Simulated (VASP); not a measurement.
All values below come from optB86b-vdW, VASP's PBE PAW potentials (set 64) (plane waves; VASP 6.6.1).

VASP ran on this input.

**KPOINTS**
```
Automatic mesh
0
Gamma
10 10 10
0 0 0
```

INCAR:
```
SIGMA = 0.1   # width (eV)
PARAM2 = 1.0
LCHARG = F
LUSE_VDW = T
LMAXMIX = 4
LREAL = F   # projection in real space or not
ALGO = Normal   # blocked Davidson
ISIF = 2   # forces and stress, cell fixed
LASPH = T   # aspherical one-centre terms
SYSTEM = InSb
GGA = MK
ISMEAR = 1
NELM = 100   # most electronic steps
EDIFF = 1E-7   # SCF stop (eV)
AGGAC = 0.0
PREC = Accurate
LWAVE = F
ENCUT = 520   # plane-wave cut-off (eV)
PARAM1 = 0.1234
```

POSCAR:
```
InSb
1
    0.0000000000     3.3515322420     3.3515322420
    3.3515322420     0.0000000000     3.3515322420
    3.3515322420     3.3515322420     0.0000000000
In Sb
1 1
Direct
  1.0000000000   1.0000000000   1.0000000000
  0.2500000000   0.2500000000   0.2500000000
```

POTCAR, in this order: In_d Sb (PBE.64 set). Program: vasp_std.

The resulting files:

**OSZICAR**
```
       N       E                     dE             d eps       ncg     rms          rms(c)
DAV:   1     0.116857739661E+03    0.11686E+03   -0.79093E+03  1227   0.132E+03
DAV:   2     0.578724096472E+01   -0.11107E+03   -0.10846E+03  1272   0.305E+02
DAV:   3    -0.173944607030E+01   -0.75267E+01   -0.74607E+01  1597   0.868E+01
DAV:   4    -0.195093637413E+01   -0.21149E+00   -0.21134E+00  1402   0.171E+01
DAV:   5    -0.196204377641E+01   -0.11107E-01   -0.11107E-01  1822   0.322E+00    0.319E+00
DAV:   6    -0.187154939660E+01    0.90494E-01   -0.18586E-01  1634   0.690E+00    0.184E+00
DAV:   7    -0.186129726606E+01    0.10252E-01   -0.61874E-02  1515   0.250E+00    0.577E-01
DAV:   8    -0.186179135318E+01   -0.49409E-03   -0.64029E-03  1600   0.102E+00    0.207E-01
DAV:   9    -0.186219613700E+01   -0.40478E-03   -0.63934E-04  1357   0.280E-01    0.685E-02
DAV:  10    -0.186223884026E+01   -0.42703E-04   -0.37764E-05  1476   0.464E-02    0.257E-02
DAV:  11    -0.186226282500E+01   -0.23985E-04   -0.36688E-05  1237   0.470E-02    0.148E-02
DAV:  12    -0.186226321707E+01   -0.39207E-06   -0.59366E-07  1525   0.671E-03    0.560E-03
DAV:  13    -0.186226373634E+01   -0.51927E-06   -0.93966E-07  1252   0.626E-03    0.312E-03
DAV:  14    -0.186226364192E+01    0.94420E-07   -0.51160E-08  1116   0.262E-03
   1 F= -.18622636E+01 E0= -.18623455E+01  d E =0.245567E-03
```

OUTCAR:
```
------------------------ aborting loop because EDIFF is reached ----------------------------------------
  FORCE on cell =-STRESS in cart. coord.  units (eV):
  Direction    XX          YY          ZZ          XY          YZ          ZX
  --------------------------------------------------------------------------------------
  Total       -0.9393621     -0.9393621     -0.9393621      0.0000000      0.0000000      0.0000000
  in kB      -19.9886477    -19.9886477    -19.9886477      0.0000000      0.0000000      0.0000000
  external PRESSURE =     -19.9886477 kB  Pullay stress =       0.0000000 kB
  volume of cell :       75.29
      direct lattice vectors                 reciprocal lattice vectors
     0.000000000  3.351532242  3.351532242    -0.149185496  0.149185496  0.149185496
     3.351532242  0.000000000  3.351532242     0.149185496 -0.149185496  0.149185496
     3.351532242  3.351532242  0.000000000     0.149185496  0.149185496 -0.149185496
  FREE ENERGIE OF THE ION-ELECTRON SYSTEM (eV)
  ---------------------------------------------------
  free  energy   TOTEN  =        -1.8622636419 eV

  energy  without entropy=       -1.8625092094  energy(sigma->0) =       -1.86234550
```
(Selected blocks of OUTCAR.)

**OUTCAR**
```
 val. band max:        3.8832833240   @ k =   0.1000   0.0000   0.0000

 cond. band min:       4.0001104224   @ k =   0.0000   0.0000   0.0000


 Fermi energy:         3.9856107541

 k-point     1 :       0.0000    0.0000    0.0000
  band No.  band energies     occupation
      1     -10.4173      2.00000
      2     -10.4173      2.00000
      3     -10.4173      2.00000
      4     -10.3564      2.00000
      5     -10.3564      2.00000
      6      -6.1471      2.00000
      7       3.1436      2.00000
      8       4.0001      0.75742
      9       4.0001      0.75742
     10       4.0001      0.75742
     11       6.9304      0.00000
     12       6.9304      0.00000
     13       6.9304      0.00000

 k-point     2 :       0.1000    0.0000    0.0000
  band No.  band energies     occupation
      1     -10.4202      2.00000
      2     -10.4158      2.00000
      3     -10.4158      2.00000
      4     -10.3564      2.00000
      5     -10.3564      2.00000
      6      -6.0693      2.00000
      7       2.2834      2.00000
      8       3.8833      2.05476
      9       3.8833      2.05475
     10       4.4987     -0.00000
     11       7.0763      0.00000
     12       7.0986      0.00000
     13       7.0986      0.00000

 k-point     3 :       0.2000    0.0000    0.0000
  band No.  band energies     occupation
      1     -10.4279      2.00000
      2     -10.4123      2.00000
      3     -10.4123      2.00000
      4     -10.3564      2.00000
      5     -10.3564      2.00000
      6      -5.8462      2.00000
      7       1.0632      2.00000
      8       3.6268      2.00000
      9       3.6268      2.00000
     10       4.6557     -0.00000
     11       7.4446      0.00000
     12       7.4446      0.00000
     13       7.8032      0.00000

 k-point     4 :       0.3000    0.0000    0.0000
  band No.  band energies     occupation
      1     -10.4374      2.00000
      2     -10.4082      2.00000
      3     -10.4082      2.00000
...
```

Unless said otherwise, spin-orbit coupling is left out, though it shifts the bands of the heavy elements here.

The compound is InSb in the zinc blende structure. This cell is one point of a volume scan, at 1.06 of the reference volume. The valence and conduction band edges printed above don't mark a real gap: the threefold level at Γ is partly filled, so this run has no gap, though real InSb is a semiconductor.
